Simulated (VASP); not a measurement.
Level of theory: PBE GGA, VASP's PBE PAW potentials (set 64) (plane waves; VASP).

A VASP calculation is set up with these files.

POSCAR:
```
Ga107As109
1
   17.2833156318     0.0000000000     0.0000000000
    0.0000000000    17.2833156318     0.0000000000
    0.0000000000     0.0000000000    17.2833156318
Ga As
107 109
Direct
  0.6666569039   0.0000954463   0.9998565813
  0.8333567464   0.1666667019   0.0000007039
  0.8334882433   0.0000946716   0.1666849354
  0.3333529055   0.9998772090   0.9998407011
  0.4999928114   0.1664770614   0.9997994569
  0.6667181858   0.3333249038   0.9996786807
  0.8335617593   0.4999028529   0.9997858824
  0.4999870218   0.9999729139   0.1664481034
  0.6666892742   0.1662899923   0.1666114858
  0.8336929267   0.3333118209   0.1666184279
  0.6668802004   0.9999772906   0.3333413958
  0.8336005690   0.1663983623   0.3333733549
  0.8335005777   0.9998838474   0.5000067057
  0.0000032581   0.0000098136   0.9999793570
  0.1665464196   0.1665588045   0.9998888599
  0.3329657528   0.3329836795   0.9995612882
  0.5000138445   0.4999979099   0.9992838765
  0.6669664112   0.6669559902   0.9996212561
  0.8334470379   0.8334522675   0.9999055604
  0.1664983919   0.9998841742   0.1666776591
  0.3329518411   0.1662119473   0.1663135911
  0.4986626912   0.3314590799   0.1649223252
  0.6684705529   0.5012446655   0.1650676974
  0.8337138361   0.6669591285   0.1664167876
  0.3330824852   0.9999843451   0.3333300623
  0.5000115393   0.1659756733   0.3333505139
  0.6685599488   0.3314586565   0.3348034415
  0.8339396400   0.5000303904   0.3333466617
  0.5000070074   0.9999920387   0.5002184123
  0.6670103955   0.1662288403   0.5004002504
  0.8336913778   0.3331193343   0.5003206815
  0.6666599394   0.9998689947   0.6668715129
  0.8334465913   0.1665810661   0.6667921919
  0.8333727671   0.0000103566   0.8333456969
  0.9999012252   0.3333459183   0.9998439539
  0.1665890060   0.5001587616   0.9999355093
  0.3333239359   0.6666746106   0.9996810948
  0.4998323636   0.8333662293   0.9999648769
  0.9998980543   0.1665154681   0.1666753786
  0.1662184467   0.3330101017   0.1663331048
  0.3317545919   0.4982868099   0.1649233455
  0.5015798104   0.6680151413   0.1650685546
  0.6669679851   0.8337240972   0.1663698307
  0.0000756881   0.9998977543   0.3333415981
  0.1665682555   0.1665789277   0.3334854018
  0.3316908431   0.3315947572   0.3317192638
  0.6680260833   0.6681756999   0.3318873391
  0.8333346342   0.8333002011   0.3335082165
  0.1665009379   0.0001234570   0.4999861369
  0.3333178299   0.1663378270   0.4999872503
  0.5014162032   0.3318833397   0.5015667666
  0.6678461098   0.4989465568   0.5011973772
  0.8336281872   0.6666519942   0.5000142856
  0.3333491156   0.0000759833   0.6668081031
  0.4998619636   0.1666330578   0.6667113209
  0.6669111935   0.3331367468   0.6669433588
  0.8332802949   0.5001519395   0.6666155997
  0.5000207076   0.9999558805   0.8333021839
  0.6666671243   0.1665495716   0.8334058764
  0.8334862049   0.3333514984   0.8334208404
  0.0001007190   0.6666662296   0.9998701200
  0.1666546571   0.8333598880   0.9999969537
  0.0000028067   0.5000217454   0.1664778620
  0.1663733353   0.6667326540   0.1667147318
  0.3332758958   0.8336016333   0.1667226563
  0.9999974414   0.3331378963   0.3333507490
  0.1660534488   0.5000101132   0.3333394317
  0.3323023155   0.6676711996   0.3343251888
  0.5000112903   0.8339564728   0.3333349847
  0.0000820376   0.1665560335   0.5000062220
  0.1663651666   0.3333537600   0.5000332815
  0.3319902913   0.5012500545   0.5011899411
  0.4982571345   0.6682288499   0.5014561287
  0.6666768819   0.8336333507   0.5000162948
  0.0000070907   0.0000085268   0.6667189278
  0.1666535264   0.1666694814   0.6666980578
  0.3333286880   0.3333087249   0.6669799942
  0.5000140866   0.4999946357   0.6672931491
  0.6666894070   0.6666467404   0.6669443326
  0.8333496609   0.8333602576   0.6666953854
  0.1666320982   0.0000100104   0.8333440102
  0.3333558078   0.1664990491   0.8332092816
  0.4999961305   0.3331188443   0.8333277896
  0.6668867886   0.5000211424   0.8333335628
  0.8335118824   0.6666647674   0.8332123809
  0.0000926360   0.8334863088   0.1666841952
  0.0000057977   0.6668703444   0.3333530045
  0.1667352243   0.8332685945   0.3332097211
  0.9999975643   0.5000199891   0.5002027146
  0.1664616370   0.6668642835   0.5001724078
  0.3330659024   0.8336401067   0.5002343476
  0.0001172194   0.3333594941   0.6668556438
  0.1666928882   0.4998516457   0.6666436398
  0.3330483436   0.6669033807   0.6670009001
  0.5001743344   0.8333426051   0.6666868612
  0.0000033365   0.1666483333   0.8333442953
  0.1665068477   0.3333523823   0.8332416819
  0.3331422396   0.5000006295   0.8333335442
  0.5000184895   0.6668730093   0.8333297691
  0.6666614214   0.8334946211   0.8332517462
  0.9999214993   0.8334800852   0.4999948076
  0.9999315848   0.6666667362   0.6668066561
  0.1665735821   0.8334216568   0.6667556743
  0.0000261609   0.5000008834   0.8332718424
  0.1665085043   0.6666607574   0.8334533548
  0.3333481440   0.8334789230   0.8334232901
  0.0000048114   0.8333825871   0.8333447233
  0.7500290886   0.0832576163   0.0833058209
  0.9167391034   0.2499826952   0.0833106415
  0.9167544571   0.0832527209   0.2500238854
  0.4166657169   0.0833161564   0.0831822004
  0.5840181166   0.2494252008   0.0827580411
  0.7505070015   0.4159535550   0.0828472687
  0.9166665204   0.5833371808   0.0832050991
  0.5833717702   0.0831414650   0.2499654404
  0.7505861572   0.2494022910   0.2493925736
  0.9168145215   0.4166433549   0.2499815131
  0.7501544954   0.0833118092   0.4166847485
  0.9166573468   0.2499040429   0.4166990260
  0.9166904363   0.0833180952   0.5833273887
  0.0833095529   0.0833152361   0.0833580300
  0.2499211395   0.2499354413   0.0832691039
  0.4167020323   0.4164073796   0.0824031726
  0.5835398429   0.5832036116   0.0824489455
  0.7500482333   0.7500451083   0.0832911160
  0.9166911929   0.9166994553   0.0833553621
  0.2498471639   0.0833128748   0.2500193791
  0.4165951830   0.2490129838   0.2498454834
  0.5869702076   0.4128715040   0.2464546115
  0.7508185836   0.5834124024   0.2500070687
  0.9166788740   0.7501333391   0.2500127422
  0.4166170017   0.0831544162   0.4167257223
  0.5834084976   0.2491012559   0.4168673854
  0.7507521935   0.4168048185   0.4168673685
  0.9168285568   0.5833781984   0.4167140069
  0.5833286584   0.0833002344   0.5835057522
  0.7500515156   0.2499952001   0.5833998034
  0.9167106702   0.4166878047   0.5834991581
  0.7499863014   0.0833173560   0.7500280715
  0.9166995648   0.2500218446   0.7500345447
  0.9166687678   0.0833430685   0.9166761287
  0.0833092458   0.4166749141   0.0831820521
  0.2496932377   0.5839923074   0.0830676193
  0.4159983958   0.7501926726   0.0831587366
  0.5833251590   0.9166756359   0.0831903340
  0.0833094882   0.2498491327   0.2500121959
  0.2491002698   0.4165037792   0.2498918814
  0.4139221832   0.5858985231   0.2467587996
  0.5833679456   0.7508363161   0.2498878543
  0.7501443443   0.9166731691   0.2500115530
  0.0833446630   0.0833733891   0.4166156731
  0.2496286316   0.2496281807   0.4173411285
  0.4137226206   0.4134681061   0.4193872816
  0.5003964028   0.4993658045   0.3329048779
  0.5860406895   0.5863761150   0.4194646202
  0.7502003081   0.7501955904   0.4173659875
  0.9166207400   0.9166012636   0.4166029451
  0.2499944704   0.0832966830   0.5833506625
  0.4159753196   0.2497321629   0.5836277772
  0.5834245817   0.4168522248   0.5840588525
  0.7501302689   0.5840085612   0.5834599259
  0.9166984531   0.7500052660   0.5833371835
  0.4167410151   0.0833656695   0.7499504738
  0.5833339806   0.2499129222   0.7499660200
  0.7501268517   0.4166776294   0.7500073439
  0.9166075054   0.5832565470   0.7499127295
  0.5833059577   0.0833170736   0.9166277245
  0.7500224073   0.2499885749   0.9166098639
  0.9166797563   0.4167054450   0.9166488986
  0.0833130955   0.7500135358   0.0833437283
  0.2500025536   0.9166924171   0.0833469735
  0.0831917392   0.5833840759   0.2499739560
  0.2499820619   0.7499897778   0.2493633782
  0.4166106164   0.9168300611   0.2499506306
  0.0831918736   0.4166391939   0.4167160741
  0.2494412364   0.5833244785   0.4163842187
  0.4164133687   0.7507305112   0.4163871989
  0.5833604808   0.9168183212   0.4166993210
  0.0832986381   0.2499997568   0.5833559309
  0.2498854527   0.4159874454   0.5834589995
  0.4165051473   0.5831778779   0.5841164347
  0.5839797892   0.7501619155   0.5834976087
  0.7500094455   0.9167070090   0.5833517787
  0.0833364379   0.0833417305   0.7500093637
  0.2499961514   0.2500007376   0.7500430742
  0.4166321738   0.4166067664   0.7501552400
  0.5833802687   0.5833779301   0.7501627713
  0.7500053439   0.7500108783   0.7500399603
  0.9166709603   0.9166763024   0.7500103752
  0.2500221420   0.0833139068   0.9166457252
  0.4166659662   0.2498397317   0.9166346390
  0.5833846361   0.4166136911   0.9164836992
  0.7501586153   0.5833334726   0.9166493414
  0.9166933601   0.7499948721   0.9166480476
  0.0834411609   0.9165547559   0.2500689679
  0.0833709532   0.7501026170   0.4166687074
  0.2498653738   0.9166822321   0.4166646183
  0.0833983674   0.5833424903   0.5834018893
  0.2499647636   0.7500168439   0.5833612139
  0.4166648264   0.9166294193   0.5834237179
  0.0834173410   0.4167267125   0.7499345955
  0.2498610287   0.5833191884   0.7500241901
  0.4166723836   0.7501109371   0.7499917255
  0.5832794854   0.9166006385   0.7499591061
  0.0833086527   0.2500239961   0.9166446967
  0.2498544018   0.4166751728   0.9166533323
  0.4166173311   0.5833917975   0.9165063957
  0.5833302449   0.7501367646   0.9166725291
  0.7499854363   0.9166974501   0.9166539349
  0.0833153719   0.9167012922   0.5833233853
  0.0833132313   0.7499928520   0.7500340044
  0.2500145434   0.9166933595   0.7500260721
  0.0833545997   0.5832766917   0.9167002440
  0.2499987874   0.7500113251   0.9166353083
  0.4167324276   0.9166228629   0.9167006029
  0.0833349671   0.9166768475   0.9166727882
```

File KPOINTS:
```
K-points
0
Gamma
  1 1 1
0 0 0
```

### INCAR
```
! general
SYSTEM     = Ga107As109
PREC       = Normal
ENCUT      = 400
LREAL      = Auto
LASPH      = T
ISYM       = 0
NELECT     = 867.0

! electronic loop
EDIFF      = 1E-6
NELM       = 100
NELMIN     = 4
ALGO       = Fast
LMAXMIX    = 4

! smearing
ISMEAR     = 0
SIGMA      = 0.05

! functional
GGA        = PE

! spin
ISPIN      = 2
MAGMOM     = 216*0.0046
NUPDOWN    = 1

! output
LWAVE      = F
LCHARG     = F
LORBIT     = 11

! other
LHYPERFINE = T
```

POTCAR, in this order: Ga As (PBE.64 set). Program: vasp_gam. Read from the step before: WAVECAR.

The resulting files:

OUTCAR:
```
 ion  position               nearest neighbor table
   1  0.667  0.000  1.000- 167 2.49 209 2.49 108 2.49 145 2.50
   2  0.833  0.167  0.000- 141 2.49 109 2.49 108 2.50 168 2.50
   3  0.833  0.000  0.167- 110 2.49 126 2.49 108 2.49 150 2.50
   4  0.333  1.000  1.000- 215 2.49 190 2.49 171 2.50 111 2.50
   5  0.500  0.166  1.000- 167 2.49 191 2.49 111 2.49 112 2.49
   6  0.667  0.333  1.000- 113 2.49 112 2.49 168 2.49 192 2.49
   7  0.834  0.500  1.000- 169 2.49 114 2.49 193 2.49 113 2.50
   8  0.500  1.000  0.166- 145 2.49 111 2.49 174 2.49 115 2.50
   9  0.667  0.166  0.167- 112 2.49 108 2.49 116 2.49 115 2.49
  10  0.834  0.333  0.167- 113 2.49 109 2.49 116 2.49 117 2.49
  11  0.667  1.000  0.333- 150 2.49 118 2.49 178 2.50 115 2.50
  12  0.834  0.166  0.333- 110 2.49 118 2.49 119 2.49 116 2.49
  13  0.834  1.000  0.500- 157 2.49 120 2.49 183 2.49 118 2.50
  14  0.000  0.000  1.000- 141 2.49 216 2.49 121 2.49 126 2.49
  15  0.167  0.167  1.000- 205 2.49 121 2.49 190 2.49 122 2.50
  16  0.333  0.333  1.000- 206 2.49 191 2.49 122 2.49 123 2.49
  17  0.500  0.500  0.999- 192 2.49 207 2.49 124 2.49 123 2.49
  18  0.667  0.667  1.000- 208 2.49 193 2.49 125 2.49 124 2.49
  19  0.833  0.833  1.000- 126 2.49 209 2.49 194 2.49 125 2.50
  20  0.166  1.000  0.167- 195 2.49 121 2.49 171 2.49 127 2.50
  21  0.333  0.166  0.166- 127 2.49 111 2.49 122 2.49 128 2.49
  22  0.499  0.331  0.165- 123 2.49 128 2.49 112 2.49 129 2.51
  23  0.668  0.501  0.165- 130 2.49 124 2.49 113 2.49 129 2.51
  24  0.834  0.667  0.166- 131 2.49 114 2.49 125 2.49 130 2.49
...
```

### OSZICAR
```
       N       E                     dE             d eps       ncg     rms          rms(c)
DAV:   1    -0.889685155105E+03   -0.88969E+03   -0.61819E-05  3072   0.159E-02    0.766E-03
RMM:   2    -0.889685142475E+03    0.12631E-04   -0.29848E-05  2496   0.457E-03    0.316E-03
RMM:   3    -0.889685142659E+03   -0.18469E-06   -0.14706E-05  2360   0.245E-03    0.243E-03
RMM:   4    -0.889685142714E+03   -0.55017E-07   -0.12561E-06  1749   0.998E-04
   1 F= -.88968514E+03 E0= -.88968514E+03  d E =-.915872E-09  mag=     1.0000
```

OUTCAR:
```
------------------------ aborting loop because EDIFF is reached ----------------------------------------
  FORCE on cell =-STRESS in cart. coord.  units (eV):
  Direction    XX          YY          ZZ          XY          YZ          ZX
  --------------------------------------------------------------------------------------
  Total       15.2092557     15.1506255     15.1992193     -0.0380893      0.0916174     -0.0841801
  in kB        4.7199496      4.7017546      4.7168350     -0.0118204      0.0284320     -0.0261240
  external PRESSURE =       4.7128464 kB  Pullay stress =       0.0000000 kB
  volume of cell :     5162.75
      direct lattice vectors                 reciprocal lattice vectors
    17.283315632  0.000000000  0.000000000     0.057859269  0.000000000  0.000000000
     0.000000000 17.283315632  0.000000000     0.000000000  0.057859269  0.000000000
     0.000000000  0.000000000 17.283315632     0.000000000  0.000000000  0.057859269
 POSITION                                       TOTAL-FORCE (eV/Angst)
 -----------------------------------------------------------------------------------
     11.52204      0.00165     17.28084         0.004204      0.000578     -0.008639
     14.40317      2.88055      0.00001         0.000725     -0.001489     -0.001326
     14.40544      0.00164      2.88087         0.008063     -0.000604     -0.004144
      5.76144     17.28119     17.28056        -0.004107     -0.003439     -0.006229
      8.64153      2.87728     17.27985        -0.005017     -0.006814     -0.005865
     11.52310      5.76096     17.27776         0.000788     -0.007099     -0.009927
     14.40671      8.63998     17.27961        -0.011273      0.020783      0.009385
      8.64143     17.28285      2.87678         0.000895      0.000384     -0.001949
     11.52260      2.87404      2.87960         0.009085      0.001776      0.000318
     14.40898      5.76073      2.87972         0.000010     -0.014205     -0.001609
     11.52590     17.28292      5.76124         0.008510      0.001228     -0.001393
     14.40738      2.87592      5.76180        -0.002192      0.004434      0.007632
     14.40565     17.28131      8.64177         0.008407     -0.003593      0.004394
      0.00006      0.00017     17.28296         0.000450      0.000240     -0.001682
      2.87847      2.87869     17.28139        -0.009193     -0.011178     -0.010011
      5.75475      5.75506     17.27573         0.004989     -0.000909      0.001449
      8.64190      8.64162     17.27094        -0.010123     -0.003975      0.026874
     11.52739     11.52721     17.27677         0.005412      0.000143     -0.006001
     14.40473     14.40482     17.28168         0.009021      0.007845     -0.008453
      2.87764     17.28131      2.88074        -0.006154     -0.003291     -0.002995
      5.75451      2.87269      2.87445         0.009161      0.000056      0.005181
      8.61854      5.72871      2.85040        -0.002703     -0.001006     -0.002474
     11.55339      8.66317      2.85292        -0.006179      0.002472     -0.008138
     14.40934     11.52727      2.87623        -0.001118      0.008565     -0.011061
      5.75677     17.28305      5.76105         0.012687      0.000278      0.001860
      8.64186      2.86861      5.76140         0.001943      0.023506     -0.001889
     11.55493      5.72870      5.78651        -0.019712      0.021208     -0.005385
     14.41324      8.64218      5.76134        -0.004850     -0.002666      0.005314
      8.64178     17.28318      8.64543        -0.000488     -0.000851      0.001336
     11.52815      2.87299      8.64858        -0.006787      0.003019     -0.009568
     14.40895      5.75741      8.64720         0.002384     -0.007500      0.004779
     11.52209     17.28105     11.52575         0.007356      0.007029     -0.011865
     14.40472      2.87907     11.52438         0.008792     -0.008346      0.008995
     14.40344      0.00018     14.40298         0.002250      0.000396      0.000940
     17.28161      5.76132     17.28062         0.000012     -0.005097     -0.007407
      2.87921      8.64440     17.28220        -0.013248     -0.003370     -0.013880
      5.76094     11.52235     17.27780        -0.007133      0.006302      0.009098
      8.63876     14.40333     17.28271        -0.000610      0.007818     -0.008418
     17.28155      2.87794      2.88070         0.000706     -0.007903     -0.004125
      2.87281      5.75552      2.87479        -0.001695     -0.003927      0.000813
      5.73382      8.61205      2.85042         0.007674      0.008224      0.010139
      8.66896     11.54552      2.85293        -0.005522     -0.000825     -0.001485
     11.52742     14.40952      2.87542         0.004237      0.006909     -0.003831
      0.00131     17.28155      5.76125         0.004649     -0.006520      0.000554
      2.87885      2.87904      5.76373        -0.015974     -0.017080     -0.010023
      5.73272      5.73106      5.73321         0.004124      0.005902      0.010232
     11.54571     11.54829      5.73611         0.002365      0.001091      0.005478
     14.40279     14.40219      5.76413         0.011505      0.011867     -0.000383
      2.87769      0.00213      8.64142        -0.002593     -0.001293      0.006248
      5.76084      2.87487      8.64144        -0.006344      0.002417      0.009222
      8.66613      5.73604      8.66874        -0.001790     -0.000527      0.002465
     11.54260      8.62345      8.66235         0.007123     -0.002285      0.003543
     14.40786     11.52196      8.64190         0.006692      0.010709      0.004824
      5.76138      0.00131     11.52465        -0.003222      0.000735      0.005746
      8.63927      2.87997     11.52298         0.003644     -0.014017      0.014961
     11.52644      5.75771     11.52699         0.006320     -0.009233      0.003765
     14.40185      8.64428     11.52133         0.009292     -0.000592      0.009987
      8.64202     17.28255     14.40222         0.000746     -0.001300     -0.001758
     11.52222      2.87853     14.40402         0.004134     -0.006071     -0.000728
     14.40541      5.76142     14.40428         0.006661     -0.005635      0.000284
      0.00174     11.52220     17.28107         0.003194      0.004444     -0.005821
      2.88035     14.40322     17.28326         0.001355      0.000014      0.000686
      0.00005      8.64203      2.87729         0.000745     -0.000705     -0.017536
      2.87548     11.52335      2.88138        -0.004325     -0.000842     -0.011558
      5.76011     14.40740      2.88152        -0.000180      0.001960     -0.010925
     17.28327      5.75773      5.76141         0.001213     -0.018410     -0.000764
      2.86995      8.64183      5.76121         0.005840     -0.007161     -0.007534
      5.74329     11.53957      5.77825        -0.008672      0.000830     -0.007796
      8.64185     14.41353      5.76113        -0.001487     -0.004771     -0.006053
      0.00142      2.87864      8.64177         0.002781     -0.006685      0.006501
      2.87534      5.76146      8.64223        -0.001604     -0.009569      0.002791
      5.73789      8.66326      8.66222        -0.005741     -0.003963     -0.004218
      8.61154     11.54921      8.66682         0.011514     -0.006756      0.001127
     11.52239     14.40795      8.64194         0.000819      0.003524      0.001979
      0.00012      0.00015     11.52311         0.000749      0.000103      0.002153
      2.88033      2.88060     11.52275         0.001228     -0.000983      0.000044
      5.76102      5.76068     11.52763        -0.006324     -0.002444      0.000865
      8.64190      8.64157     11.53304         0.000149     -0.000398     -0.000484
     11.52260     11.52187     11.52701         0.004500      0.010040      0.011779
     14.40305     14.40323     11.52271         0.000917     -0.001555      0.000202
      2.87996      0.00017     14.40295        -0.000855      0.000057      0.000396
      5.76149      2.87766     14.40062        -0.005274     -0.005384     -0.000031
      8.64159      5.75740     14.40267         0.002023     -0.002132     -0.000857
     11.52601      8.64202     14.40277         0.002001     -0.001906     -0.000224
     14.40585     11.52218     14.40067        -0.000685      0.003765      0.002537
      0.00160     14.40541      2.88086         0.003669      0.007391     -0.003674
      0.00010     11.52573      5.76145         0.001710      0.016207      0.000455
      2.88174     14.40164      5.75897        -0.000906      0.000252     -0.004164
     17.28327      8.64200      8.64516         0.002916      0.000074      0.020036
      2.87701     11.52563      8.64464        -0.007017      0.008563      0.007678
      5.75648     14.40807      8.64571        -0.010431      0.000601      0.004665
      0.00203      5.76156     11.52548        -0.004413     -0.009335     -0.007829
      2.88101      8.63909     11.52181        -0.006975     -0.002063      0.006329
      5.75618     11.52630     11.52799        -0.007754      0.007723      0.000837
      8.64467     14.40292     11.52256         0.000588      0.008251      0.008746
      0.00006      2.88024     14.40295         0.000441     -0.003123      0.000703
...
```
(Selected blocks of OUTCAR.)

The cell is charged, with a uniform compensating background.  The supercell is sampled at Γ alone, which is coarse: total energies, pressure and levels can be off, energies of defects by several tenths of an eV.

The cell is a supercell with a defect, built from GaAs (zinc blende): As_Ga, charge -1.  As_Ga is a donor, so this charge is imposed: the extra electron is mostly spread over the cell, as in the conduction band, and isn't bound at the antisite.
